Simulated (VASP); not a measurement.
Output of a VASP run:

File OSZICAR:
```
       N       E                     dE             d eps       ncg     rms          rms(c)
DAV:   1    -0.415573117513E+03   -0.41557E+03   -0.22255E-06   616   0.371E-03    0.109E-03
RMM:   2    -0.415573117479E+03    0.33975E-07   -0.46951E-07   393   0.161E-03    0.604E-04
RMM:   3    -0.415573117465E+03    0.14015E-07   -0.10105E-07   269   0.703E-04    0.334E-04
RMM:   4    -0.415573117467E+03   -0.14934E-08   -0.43180E-08   196   0.558E-04
   1 F= -.41557312E+03 E0= -.41555828E+03  d E =-.296703E-01  mag=     3.0000
```

OUTCAR:
```
------------------------ aborting loop because EDIFF is reached ----------------------------------------
  FORCE on cell =-STRESS in cart. coord.  units (eV):
  Direction    XX          YY          ZZ          XY          YZ          ZX
  --------------------------------------------------------------------------------------
  Total        2.9595378      1.5575310      5.2024440     -1.5963272      0.7972809     -1.2805964
  in kB        5.4711036      2.8793054      9.6174172     -2.9510255      1.4738809     -2.3673546
  external PRESSURE =       5.9892754 kB  Pullay stress =       0.0000000 kB
  volume of cell :      866.68
      direct lattice vectors                 reciprocal lattice vectors
     4.868317893 -8.432173817  0.000000000     0.102704879 -0.059296690  0.000000000
     4.868317893  8.432173817  0.000000000     0.102704879  0.059296690  0.000000000
     0.000000000  0.000000000 10.556283981     0.000000000  0.000000000  0.094730305
 POSITION                                       TOTAL-FORCE (eV/Angst)
 -----------------------------------------------------------------------------------
      1.62680     -0.91824      2.64875         0.004565      0.005695      0.005980
      1.62263      0.93740     10.55192         0.003444      0.001030     -0.018899
      1.61435     -0.93905      7.91840        -0.006596      0.001454      0.003737
      1.69885      1.04245      5.30853         0.001547      0.001906      0.005180
      3.28453      1.84645      2.68764         0.003025      0.005050      0.008838
      3.24429      3.74454     10.55187         0.007867      0.007292      0.005996
      3.24626      1.87267      7.93330         0.000658     -0.002727     -0.003144
      3.19013      3.62838      5.31102        -0.003446      0.000010     -0.001912
      4.85039      4.66795      2.64937         0.001443      0.000762      0.001470
      4.87023      6.55587      0.01704        -0.001059     -0.001622      0.002544
      4.86586      4.69199      7.91922        -0.004658      0.002005      0.005046
      4.86429      6.56016      5.27412         0.006471     -0.008763      0.027279
      3.23644     -3.74418      2.64334        -0.000203      0.001133      0.003238
      3.24316     -1.87260     10.55337        -0.010291      0.001695      0.004921
      3.23751     -3.74333      7.91581         0.007143     -0.009601     -0.001984
      3.24975     -1.86435      5.27552         0.000786      0.001157     -0.002945
      4.87875     -0.95477      2.64101         0.001527     -0.002025     -0.001875
      4.87709      0.93058     10.53826         0.000828     -0.000928      0.003292
      4.86177     -0.91300      7.90620         0.005122     -0.006949     -0.004991
      6.51112      1.87190      2.64142         0.007141     -0.002446     -0.001384
      6.48847      3.74817     10.55497        -0.002181      0.001141     -0.000191
      6.46681      1.86651      7.90650         0.006537      0.001942     -0.002330
      6.48240      3.73697      5.27588         0.003696     -0.001581      0.002843
      4.88189     -6.56213      2.63960         0.007887     -0.003192     -0.001064
      4.86503     -4.68362      0.00644        -0.003079     -0.006407      0.000360
      4.85320     -6.55318      7.91935        -0.004954      0.004545     -0.001240
      4.85382     -4.67634      5.27227        -0.011454     -0.006084     -0.004622
      6.50036     -3.76211      2.63907         0.002658     -0.002811      0.000825
      6.49099     -1.87716     10.55284         0.005745      0.003109      0.001823
      6.47829     -3.73905      7.91994        -0.010976      0.005338     -0.001414
      6.48073     -1.88037      5.27110         0.009516     -0.007411      0.000462
      8.11482     -0.93933      2.64175         0.001350      0.001211     -0.000255
      8.11496      0.93688     10.55200        -0.002437     -0.003410      0.004397
      8.10839     -0.93523      7.91046         0.001360     -0.002300     -0.001358
      8.11364      0.94755      5.27153         0.010614      0.006699     -0.014382
      1.63311     -0.88174      4.64240         0.004070      0.002745      0.005344
      1.62184      0.93710      1.97033         0.007319      0.004852     -0.001799
      1.61706     -0.94080      9.90550         0.005222     -0.003264     -0.002216
      1.60799      0.93546      7.30551         0.000983      0.001362      0.000040
      3.24314      3.74085      1.97096         0.000493      0.003879     -0.001004
      3.24463      1.87275      9.91931        -0.001515     -0.004826     -0.001209
      3.23902      3.76041      7.30786        -0.002252     -0.001162     -0.005892
      4.82318      4.64617      4.64296        -0.001458     -0.002354      0.003707
      4.87589      6.55142      2.00623        -0.002656     -0.001474      0.006031
      4.86848      4.68953      9.90616        -0.002293     -0.006054      0.001635
      4.86408      6.56003      7.25950         0.000229      0.000318     -0.006570
      3.22555     -3.73802      4.62685        -0.006424      0.004993     -0.002026
      3.23828     -1.87308      1.97987         0.000119     -0.005348      0.001042
      3.24397     -3.74789      9.90247         0.000883      0.005827     -0.003024
      3.23774     -1.87220      7.26435        -0.001033      0.001418      0.002054
      4.86243     -0.99636      4.60139        -0.003189      0.005697      0.000827
      4.91776      0.90717      1.94995         0.004125     -0.002421     -0.004440
      4.86773     -0.94984      9.89607         0.002169     -0.005081     -0.004089
      4.84842      0.94777      7.29964        -0.004221      0.001486     -0.003267
      6.53841      1.90647      4.60157        -0.006259     -0.000720      0.002070
      6.48521      3.75164      1.98086        -0.000153      0.000491      0.003041
...
```
(Selected blocks of OUTCAR.)

File POSCAR:
```
Ga35MgN35
1
    4.8683178927    -8.4321738171     0.0000000000
    4.8683178927     8.4321738171     0.0000000000
    0.0000000000     0.0000000000    10.5562839806
Ga N Mg
35 35 1
Direct
  0.2215285559   0.1126314153   0.2509169575
  0.1110668117   0.2222365947   0.9995861765
  0.2214837725   0.1101189331   0.7501127756
  0.1126660681   0.2362937823   0.5028790042
  0.2278489950   0.4468255760   0.2546012862
  0.1111651079   0.5552433476   0.9995822452
  0.2223642412   0.4444501673   0.7515237483
  0.1124914774   0.5427932358   0.5031144217
  0.2213649063   0.7749531305   0.2509755895
  0.1114546977   0.8889379804   0.0016143127
  0.2215280036   0.7779670488   0.7501902581
  0.1105898150   0.8885819303   0.4996194177
  0.5544155771   0.1103802842   0.2504046918
  0.4441270742   0.2220489995   0.9997239865
  0.5544752377   0.1105410279   0.7498672306
  0.4443149411   0.2232153810   0.4997517070
  0.5576867488   0.4444569916   0.2501834699
  0.4457211006   0.5560815790   0.9982924781
  0.5534656250   0.4451898634   0.7489569715
  0.5577263265   0.7797210305   0.2502220914
  0.4441427635   0.8886512899   0.9998754541
  0.5534953372   0.7748506194   0.7489847358
  0.4441840217   0.8873635435   0.4997857704
  0.8905063086   0.1122816377   0.2500499072
  0.7773851500   0.2219394054   0.0006099002
  0.8870297507   0.1098657818   0.7502026150
  0.7758029052   0.2212199195   0.4994440177
  0.8906998401   0.4445383685   0.2499999720
  0.7779657692   0.5553465596   0.9996733017
  0.8870653186   0.4436388869   0.7502580175
  0.7771025546   0.5541027664   0.4993328793
  0.8891314350   0.7777326278   0.2502535297
  0.7778916046   0.8889997295   0.9995938603
  0.8882274389   0.7773150683   0.7493598441
  0.7771239857   0.8894974653   0.4993736666
  0.2200133088   0.1154442647   0.4397762260
  0.1110043062   0.2221381671   0.1866496705
  0.2218663291   0.1102941159   0.9383510189
  0.1096784883   0.2206180642   0.6920527903
  0.1112663972   0.5549063593   0.1867097827
  0.2221915762   0.4442873977   0.9396588618
  0.1096826896   0.5556427405   0.6922761271
  0.2198618008   0.7708662193   0.4398288143
  0.1123000003   0.8892552034   0.1900510498
  0.2219428273   0.7780903450   0.9384131626
  0.1105769913   0.8885527673   0.6876943464
  0.5529320401   0.1096270661   0.4383033295
  0.4436549344   0.2215202154   0.1875541445
  0.5554090521   0.1109341642   0.9380641413
  0.4435472732   0.2215168004   0.6881537402
  0.5584761745   0.4403148886   0.4358907771
  0.4512859718   0.5588699152   0.1847191285
  0.5562620853   0.4436179294   0.9374578741
  0.4417568740   0.5541564063   0.6914968621
  0.5584798037   0.7845743286   0.4359085269
  0.4436027204   0.8885225308   0.1876478799
  0.5561934534   0.7791205695   0.9374801280
  0.4435555050   0.8885831702   0.6881832022
  0.8907545700   0.1137969752   0.4381795228
  0.7769966910   0.2216396568   0.1886697398
  0.8882408953   0.1111365852   0.9381596366
  0.7764094927   0.2214555510   0.6876716826
  0.8907625214   0.4435076143   0.4381440026
  0.7801997057   0.5558795297   0.1874321231
  0.8883229166   0.4435864447   0.9381989960
  0.7768669687   0.5550813227   0.6878821302
  0.8887037058   0.7776170227   0.4382544770
  0.7800709250   0.8905260415   0.1873862373
  0.8893880779   0.7779160434   0.9378689029
  0.7768859543   0.8882410745   0.6879018622
  0.4407757058   0.5536035406   0.4961978107
```

Q: Reconstruct the remaining input files.

A: This is not unique; one that fits is the input of the run itself, PBE GGA, plane waves, VASP's PBE PAW potentials (set 64).

### INCAR
```
SYSTEM=Ga35MgN35
PREC=Normal; ENCUT=400; LREAL=Auto
LASPH=.TRUE.; ISYM=0; NELECT=283.0
EDIFF=1E-6; NELM=100; NELMIN=4
ALGO=Fast; LMAXMIX=4
ISMEAR=0; SIGMA=0.05
GGA=PE
ISPIN=2; MAGMOM=71*0.0423; NUPDOWN=3
LWAVE=.TRUE.; LCHARG=.FALSE.; LORBIT=11
LHYPERFINE=.TRUE.
```

File KPOINTS:
```
Automatic mesh
0
Gamma
1 1 1
0 0 0
```

POTCAR, in this order: Ga N Mg (PBE.64 set). Program: vasp_gam. Read from the step before: WAVECAR.

At this cut-off the stress carries a Pulay error, which pulls relaxed volumes low. The cell is charged, with a uniform compensating background.  The supercell is sampled at Γ alone, which is coarse: total energies, pressure and levels can be off, energies of defects by several tenths of an eV.

The cell is a supercell with a defect, built from GaN (wurtzite): Mg_Ga-vac_N, charge -1. NUPDOWN=3 holds it in an excited high-spin state, not the ground state: the highest filled spin-up level (4.81 eV) lies far above an empty spin-down level (2.54 eV). The energy, forces and stress belong to that state.
